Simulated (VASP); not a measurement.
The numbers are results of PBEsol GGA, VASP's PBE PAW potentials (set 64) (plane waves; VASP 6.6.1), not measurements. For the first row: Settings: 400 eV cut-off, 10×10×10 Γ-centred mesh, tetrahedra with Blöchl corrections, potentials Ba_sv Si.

```json
[
 {"system": "BaSi2 (relaxed from the MoSi2 structure, space group I4/mmm)", "energy (eV/atom)": "-4.4071"},
 {"system": "Ba (bcc)", "energy (eV/atom)": "-2.1495"},
 {"system": "Si (diamond)", "energy (eV/atom)": "-5.7459"}
]
```

The references are the elements' solids at the same level; no temperature or zero-point terms are added. The BaSi2 cell is hypothetical: the real compound is orthorhombic at ambient conditions.

Problem. What is the formation energy per atom of BaSi2 in this hypothetical structure?

Solution. The references average (1×(-2.1495) + 2×(-5.7459))/3 = -4.5471 eV, so the formation energy is -4.4071 − (-4.5471) = 0.140 eV/atom.
